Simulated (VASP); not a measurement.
# LaVO4 (I4_1/amd) in VASP: single point with r2SCAN+U

Aim: the single point of LaVO4 with r2SCAN+U.

All numbers are computed with VASP 6.6.1; they aren't measurements. Logs are shortened: lines on timing, memory, paths and dates and some standing lists are left out, and cuts for length are marked.

**1. The cell of the first run**

The structure is tetragonal, space group I4_1/amd (No. 141). The conventional cell has a = 7.202 Å, b = 7.202 Å, c = 6.363 Å, α = 90.00°, β = 90.00°, γ = 90.00°. La (site symmetry -4m2) has 8 O at 2.32 to 2.46 Å and 2 V at 3.18 Å within 3.2 Å. V (site symmetry -4m2) has 4 O at 1.73 Å within 2.3 Å. Within 2.5 Å of O (site symmetry m) lie 1 V at 1.73 Å and 2 La at 2.32 to 2.46 Å.

**2. Single point, r2SCAN+U**

Contents of POSCAR:

```
LaVO4
1.0
   -3.6009480000      3.6009480000      3.1815800000
    3.6009480000     -3.6009480000      3.1815800000
    3.6009480000      3.6009480000     -3.1815800000
La V O
2 2 8
Direct
    0.8750000000      0.1250000000      0.7500000000
    0.1250000000      0.8750000000      0.2500000000
    0.6250000000      0.3750000000      0.2500000000
    0.3750000000      0.6250000000      0.7500000000
    0.6350000000      0.2008000000      0.4342000000
    0.2008000000      0.2666000000      0.5658000000
    0.2666000000      0.2008000000      0.0658000000
    0.2008000000      0.6350000000      0.9342000000
    0.3650000000      0.7992000000      0.5658000000
    0.7992000000      0.3650000000      0.0658000000
    0.7334000000      0.7992000000      0.9342000000
    0.7992000000      0.7334000000      0.4342000000
```

Contents of INCAR.step1:

```
SYSTEM = LaVO4
PREC = Accurate
ENCUT = 660
ISMEAR = -1
SIGMA = 0.1
LREAL = .FALSE.
LASPH = .TRUE.
NELM = 200
LMAXMIX = 6
LDAU = .TRUE.
LDAUTYPE = 2
LDAUL = 2 -1 1
LDAUU = 6.59 0 3.19
LDAUJ = 0 0 0
NBANDS = 60
GGA = PE
ALGO = Normal
EDIFF = 1E-5
LWAVE = .TRUE.
LCHARG = .FALSE.
GGA_COMPAT = .FALSE.
KPAR = 4
```

Contents of INCAR.step2:

```
SYSTEM = LaVO4
PREC = Accurate
ENCUT = 660
EDIFF = 1E-6
ISMEAR = -1
SIGMA = 0.1
LREAL = .FALSE.
LASPH = .TRUE.
NELM = 200
ALGO = Normal
ISIF = 2
LWAVE = .FALSE.
LCHARG = .FALSE.
LMAXMIX = 6
LDAU = .TRUE.
LDAUTYPE = 2
LDAUL = 2 -1 1
LDAUU = 6.59 0 3.19
LDAUJ = 0 0 0
LDAUPRINT = 1
METAGGA = R2SCAN
LMIXTAU = .TRUE.
NBANDS = 60
ISTART = 1
GGA_COMPAT = .FALSE.
KPAR = 4
```

Contents of KPOINTS:

```
regular mesh
0
G
  6 6 6
  0 0 0
```

Potentials or basis: VASP PAW PBE potentials, release 64 (La, V_sv, O).

Command:

```sh
cat potpaw_PBE.64/La/POTCAR potpaw_PBE.64/V_sv/POTCAR potpaw_PBE.64/O/POTCAR > POTCAR
cp INCAR.step1 INCAR
mpirun -np 4 vasp_std > vasp.out
cp INCAR.step2 INCAR
mpirun -np 4 vasp_std > vasp.out
```

OUTCAR:

```text
SYSTEM = LaVO4
   PREC = Accurate
   ENCUT = 660
   EDIFF = 1E-6
   ISMEAR = -1
   LREAL = .FALSE.
   LASPH = .TRUE.
   NELM = 200
   ISIF = 2
   METAGGA = R2SCAN
   ISTART = 1

 ion  position               nearest neighbor table
   1  0.875  0.125  0.750-   7 2.32  12 2.32  10 2.32   5 2.32  11 2.46   6 2.46   8 2.46   9 2.46
                             4 3.18   4 3.18
   2  0.125  0.875  0.250-   6 2.32  11 2.32   9 2.32   8 2.32   7 2.46  12 2.46   5 2.46  10 2.46
                             3 3.18   3 3.18
   3  0.625  0.375  0.250-   5 1.73  10 1.73   7 1.73  12 1.73   2 3.18   2 3.18
   4  0.375  0.625  0.750-   8 1.73   9 1.73   6 1.73  11 1.73   1 3.18   1 3.18
   5  0.635  0.201  0.434-   3 1.73   1 2.32   2 2.46
   6  0.201  0.267  0.566-   4 1.73   2 2.32   1 2.46
   7  0.267  0.201  0.066-   3 1.73   1 2.32   2 2.46
   8  0.201  0.635  0.934-   4 1.73   2 2.32   1 2.46
   9  0.365  0.799  0.566-   4 1.73   2 2.32   1 2.46
  10  0.799  0.365  0.066-   3 1.73   1 2.32   2 2.46
  11  0.733  0.799  0.934-   4 1.73   2 2.32   1 2.46
  12  0.799  0.733  0.434-   3 1.73   1 2.32   2 2.46

  LATTYP: Found a body centered tetragonal cell.
 ALAT       =     7.2018960000
 C/A-ratio  =     0.8835395568

  Lattice vectors:

 A1 = (  -3.6009480000,   3.6009480000,   3.1815800000)
 A2 = (   3.6009480000,  -3.6009480000,   3.1815800000)
 A3 = (   3.6009480000,   3.6009480000,  -3.1815800000)

Analysis of symmetry for initial positions (statically):
=====================================================================
 Subroutine PRICEL returns:
 Original cell was already a primitive cell.

 Routine SETGRP: Setting up the symmetry group for a
 body centered tetragonal supercell.

 Subroutine GETGRP returns: Found 16 space group operations
 (whereof  4 operations were pure point group operations)
 out of a pool of 16 trial point group operations.

The static configuration has the point symmetry C_2h.
 The point group associated with its full space group is D_4h.

Analysis of symmetry for dynamics (positions and initial velocities):
=====================================================================
 Subroutine PRICEL returns:
 Original cell was already a primitive cell.

 Routine SETGRP: Setting up the symmetry group for a
 body centered tetragonal supercell.

 Subroutine GETGRP returns: Found 16 space group operations
 (whereof  4 operations were pure point group operations)
 out of a pool of 16 trial point group operations.

The dynamic configuration has the point symmetry C_2h.
 The point group associated with its full space group is D_4h.

 Subroutine INISYM returns: Found 16 space group operations
 (whereof  4 operations are pure point group operations),
 and found     1 'primitive' translations

----------------------------------------------------------------------------------------

                                     Primitive cell

  volume of cell :     165.0200

  direct lattice vectors                    reciprocal lattice vectors
    -3.600948000  3.600948000  3.181580000     0.000000000  0.138852324  0.157154621
     3.600948000 -3.600948000  3.181580000     0.138852324  0.000000000  0.157154621
     3.600948000  3.600948000 -3.181580000     0.138852324  0.138852324  0.000000000

  length of vectors
     6.004673538  6.004673538  6.004673538     0.209708233  0.209708233  0.196366840

  position of ions in fractional coordinates (direct lattice)
     0.875000000  0.125000000  0.750000000
     0.125000000  0.875000000  0.250000000
     0.625000000  0.375000000  0.250000000
     0.375000000  0.625000000  0.750000000
     0.635000000  0.200800000  0.434200000
     0.200800000  0.266600000  0.565800000
     0.266600000  0.200800000  0.065800000
     0.200800000  0.635000000  0.934200000
     0.365000000  0.799200000  0.565800000
     0.799200000  0.365000000  0.065800000
     0.733400000  0.799200000  0.934200000
     0.799200000  0.733400000  0.434200000

  ion indices of the primitive-cell ions
   primitive index   ion index
                 1           1
                 2           2
                 3           3
[... 109 lines left out ...]
   J (eV)           for each species LDAUJ =   0.0  0.0  0.0
   METAGGA = R2SCAN    functional components
   LHFCALC =     F    Hartree Fock is set to
   AEXX    =    0.0000 exact exchange contribution
   IVDW    =     0    specifies the selected vdW correction
   LEPSILON=     F    determine dielectric tensor
   LRPA    =     F    only Hartree local field effects (RPA)
 non-spin polarized calculation
  energy-cutoff  :      660.00
  volume of cell :      165.02
 maximum number of plane-waves:      6385
   NGX = 25   NGY = 25   NGZ = 25

atom =   1  type =  1  l = 2

 onsite density matrix

spin component  1

  0.0213  0.0000 -0.0000 -0.0000 -0.0000
  0.0000  0.0455  0.0000 -0.0000 -0.0000
 -0.0000  0.0000  0.0529  0.0000 -0.0000
 -0.0000 -0.0000  0.0000  0.0455  0.0000
 -0.0000 -0.0000 -0.0000  0.0000  0.0748

spin component  2

  0.0213  0.0000 -0.0000 -0.0000 -0.0000
  0.0000  0.0455  0.0000 -0.0000 -0.0000
 -0.0000  0.0000  0.0529  0.0000 -0.0000
 -0.0000 -0.0000  0.0000  0.0455  0.0000
 -0.0000 -0.0000 -0.0000  0.0000  0.0748

 occupancies and eigenvectors

  o =  0.0213  v =  1.0000  0.0000  0.0000  0.0000  0.0000  0.0000  0.0000  0.0000  0.0000  0.0000      0.0000  0.0000  0.0000  0.0000  0.0000  0.0000  0.0000  0.0000  0.0000  0.0000
  o =  0.0213  v =  0.0000  0.0000  0.0000  0.0000  0.0000  1.0000  0.0000  0.0000  0.0000  0.0000      0.0000  0.0000  0.0000  0.0000  0.0000  0.0000  0.0000  0.0000  0.0000  0.0000
  o =  0.0455  v =  0.0000 -0.1127 -0.0000 -0.9936 -0.0000  0.0000  0.0000  0.0000  0.0000  0.0000      0.0000  0.0000  0.0000  0.0000  0.0000  0.0000  0.0000  0.0000  0.0000  0.0000
  o =  0.0455  v =  0.0000  0.0000  0.0000  0.0000  0.0000  0.0000 -0.1127 -0.0000 -0.9936 -0.0000      0.0000  0.0000  0.0000  0.0000  0.0000  0.0000  0.0000  0.0000  0.0000  0.0000
  o =  0.0455  v =  0.0000  0.9936 -0.0000 -0.1127  0.0000  0.0000  0.0000  0.0000  0.0000  0.0000      0.0000  0.0000  0.0000  0.0000  0.0000  0.0000  0.0000  0.0000  0.0000  0.0000
  o =  0.0455  v =  0.0000  0.0000  0.0000  0.0000  0.0000  0.0000  0.9936 -0.0000 -0.1127  0.0000      0.0000  0.0000  0.0000  0.0000  0.0000  0.0000  0.0000  0.0000  0.0000  0.0000
  o =  0.0529  v =  0.0000  0.0000  0.0000  0.0000  0.0000  0.0000 -0.0000 -1.0000  0.0000 -0.0000      0.0000  0.0000  0.0000  0.0000  0.0000  0.0000  0.0000  0.0000  0.0000  0.0000
  o =  0.0529  v =  0.0000 -0.0000 -1.0000  0.0000 -0.0000  0.0000  0.0000  0.0000  0.0000  0.0000      0.0000  0.0000  0.0000  0.0000  0.0000  0.0000  0.0000  0.0000  0.0000  0.0000
  o =  0.0748  v =  0.0000  0.0000  0.0000  0.0000  0.0000  0.0000 -0.0000 -0.0000 -0.0000  1.0000      0.0000  0.0000  0.0000  0.0000  0.0000  0.0000  0.0000  0.0000  0.0000  0.0000
  o =  0.0748  v =  0.0000 -0.0000 -0.0000 -0.0000  1.0000  0.0000  0.0000  0.0000  0.0000  0.0000      0.0000  0.0000  0.0000  0.0000  0.0000  0.0000  0.0000  0.0000  0.0000  0.0000

atom =   2  type =  1  l = 2

 onsite density matrix

spin component  1

  0.0213  0.0000 -0.0000 -0.0000 -0.0000
  0.0000  0.0455  0.0000  0.0000 -0.0000
 -0.0000  0.0000  0.0529 -0.0000  0.0000
 -0.0000  0.0000 -0.0000  0.0455  0.0000
 -0.0000 -0.0000  0.0000  0.0000  0.0748

spin component  2

  0.0213  0.0000 -0.0000 -0.0000 -0.0000
  0.0000  0.0455  0.0000  0.0000 -0.0000
 -0.0000  0.0000  0.0529 -0.0000  0.0000
 -0.0000  0.0000 -0.0000  0.0455  0.0000
 -0.0000 -0.0000  0.0000  0.0000  0.0748

 occupancies and eigenvectors

  o =  0.0213  v =  1.0000  0.0000  0.0000  0.0000  0.0000  0.0000  0.0000  0.0000  0.0000  0.0000      0.0000  0.0000  0.0000  0.0000  0.0000  0.0000  0.0000  0.0000  0.0000  0.0000
  o =  0.0213  v =  0.0000  0.0000  0.0000  0.0000  0.0000  1.0000  0.0000  0.0000  0.0000  0.0000      0.0000  0.0000  0.0000  0.0000  0.0000  0.0000  0.0000  0.0000  0.0000  0.0000
  o =  0.0455  v =  0.0000 -0.9952 -0.0000  0.0980 -0.0000  0.0000  0.0000  0.0000  0.0000  0.0000      0.0000  0.0000  0.0000  0.0000  0.0000  0.0000  0.0000  0.0000  0.0000  0.0000
  o =  0.0455  v =  0.0000 -0.0980 -0.0000 -0.9952  0.0000  0.0000  0.0000  0.0000  0.0000  0.0000      0.0000  0.0000  0.0000  0.0000  0.0000  0.0000  0.0000  0.0000  0.0000  0.0000
  o =  0.0455  v =  0.0000  0.0000  0.0000  0.0000  0.0000  0.0000 -0.9952 -0.0000  0.0980 -0.0000      0.0000  0.0000  0.0000  0.0000  0.0000  0.0000  0.0000  0.0000  0.0000  0.0000
  o =  0.0455  v =  0.0000  0.0000  0.0000  0.0000  0.0000  0.0000 -0.0980 -0.0000 -0.9952  0.0000      0.0000  0.0000  0.0000  0.0000  0.0000  0.0000  0.0000  0.0000  0.0000  0.0000
  o =  0.0529  v =  0.0000  0.0000  0.0000  0.0000  0.0000  0.0000  0.0000 -1.0000 -0.0000  0.0000      0.0000  0.0000  0.0000  0.0000  0.0000  0.0000  0.0000  0.0000  0.0000  0.0000
  o =  0.0529  v =  0.0000  0.0000 -1.0000 -0.0000  0.0000  0.0000  0.0000  0.0000  0.0000  0.0000      0.0000  0.0000  0.0000  0.0000  0.0000  0.0000  0.0000  0.0000  0.0000  0.0000
  o =  0.0748  v =  0.0000  0.0000  0.0000  0.0000  0.0000  0.0000  0.0000  0.0000  0.0000  1.0000      0.0000  0.0000  0.0000  0.0000  0.0000  0.0000  0.0000  0.0000  0.0000  0.0000
  o =  0.0748  v =  0.0000  0.0000  0.0000  0.0000  1.0000  0.0000  0.0000  0.0000  0.0000  0.0000      0.0000  0.0000  0.0000  0.0000  0.0000  0.0000  0.0000  0.0000  0.0000  0.0000

 number of electron      95.9999996 magnetization

 Free energy of the ion-electron system (eV)
  ---------------------------------------------------
  ext. energy  EPLUGINS =         0.00000000
  ---------------------------------------------------
  free energy    TOTEN  =      -152.19168096 eV

  energy without entropy =     -152.19168091  energy(sigma->0) =     -152.19168093

 E-fermi :   4.8488     XC(G=0): -10.9076

 val. band max:        3.1099801338   @ k =   0.5000  -0.0000   0.0000
 cond. band min:       6.4329406711   @ k =   0.0000   0.0000   0.0000
 fundamental gap:      3.3229605374
 Fermi energy:         4.8487536992

 k-point     1 :       0.0000    0.0000    0.0000
  band No.  band energies     occupation
      1     -63.0026      2.00000
      2     -63.0022      2.00000
      3     -35.8930      2.00000
      4     -35.8928      2.00000
      5     -35.7750      2.00000
      6     -35.7750      2.00000
[... 1501 lines left out ...]
     59       9.8966      0.00000
     60       9.9655      0.00000

 [... further k-points ...]

------------------------ aborting loop because EDIFF is reached ----------------------------------------

  FORCE on cell =-STRESS in cart. coord.  units (eV):
  Direction    XX          YY          ZZ          XY          YZ          ZX
  --------------------------------------------------------------------------------------
  -------------------------------------------------------------------------------------
  Total       15.9322868     15.9322868     16.8699924      0.0000000     -0.0000000     -0.0000000
  in kB      154.6864095    154.6864095    163.7905834      0.0000000     -0.0000000     -0.0000000
  external PRESSURE =     157.7211342 kB  Pullay stress =       0.0000000 kB

 VOLUME and BASIS-vectors are now :
 -----------------------------------------------------------------------------
  energy-cutoff  :      660.00
  volume of cell :      165.02
      direct lattice vectors                 reciprocal lattice vectors
    -3.600948000  3.600948000  3.181580000     0.000000000  0.138852324  0.157154621
     3.600948000 -3.600948000  3.181580000     0.138852324  0.000000000  0.157154621
     3.600948000  3.600948000 -3.181580000     0.138852324  0.138852324  0.000000000

 POSITION                                       TOTAL-FORCE (eV/Angst)
 -----------------------------------------------------------------------------------
      0.00000      5.40142      0.79540         0.000000      0.000000     -0.000000
      3.60095     -1.80047      2.38618        -0.000000      0.000000     -0.000000
      0.00000      1.80047      2.38618         0.000000      0.000000     -0.000000
      3.60095      1.80047      0.79540         0.000000      0.000000     -0.000000
     -0.00000      3.12706      1.27772         0.000000     -1.874827      1.720734
      2.27436      1.80047     -0.31307         1.874827     -0.000000      1.720734
      0.00000      0.47388      1.27772        -0.000000      1.874827      1.720734
      4.92754      1.80047     -0.31307        -1.874827      0.000000      1.720734
      3.60095      0.47388      1.90386        -0.000000      1.874827     -1.720734
     -1.32659      1.80047      3.49465         1.874827      0.000000     -1.720734
      3.60095      3.12706      1.90386         0.000000     -1.874827     -1.720734
      1.32659      1.80047      3.49465        -1.874827      0.000000     -1.720734
 -----------------------------------------------------------------------------------
    total drift:                                0.000000      0.000000     -0.000000

  FREE ENERGIE OF THE ION-ELECTRON SYSTEM (eV)
  ---------------------------------------------------
  free  energy   TOTEN  =      -152.1916809576 eV

  energy  without entropy=     -152.1916809104  energy(sigma->0) =     -152.19168093
```

Run time: 6.1 min. Hardware: 4 MPI ranks of Intel Xeon 6975P-C (Granite Rapids), shared host; peak memory 0.64 GiB.

What came out:

- Free energy: -152.1917 eV
- Pressure: 15.8 GPa
- Largest force: 2.545 eV/Å
- Band gap on the k mesh: 3.32 eV (least direct gap 3.49 eV)

Forces on the atoms (eV/Å):
```
La   0.000  0.000  0.000
La   0.000  0.000  0.000
V    0.000  0.000  0.000
V    0.000  0.000  0.000
O    0.000 -1.875  1.721
O    1.875  0.000  1.721
O    0.000  1.875  1.721
O   -1.875  0.000  1.721
O    0.000  1.875 -1.721
O    1.875  0.000 -1.721
O    0.000 -1.875 -1.721
O   -1.875  0.000 -1.721
```

Eigenvalues of the final occupation matrices:
```tsv
site	spin	trace	eigenvalues
site 1 d	1	0.24	0.02 0.05 0.05 0.05 0.07
site 1 d	2	0.24	0.02 0.05 0.05 0.05 0.07
site 2 d	1	0.24	0.02 0.05 0.05 0.05 0.07
site 2 d	2	0.24	0.02 0.05 0.05 0.05 0.07
```

Caveat: the cell stands under pressure; the PAW data sets were made with another functional, which shifts forces and pressure a little; spin-orbit coupling is left out, which moves the levels of the heavy elements.
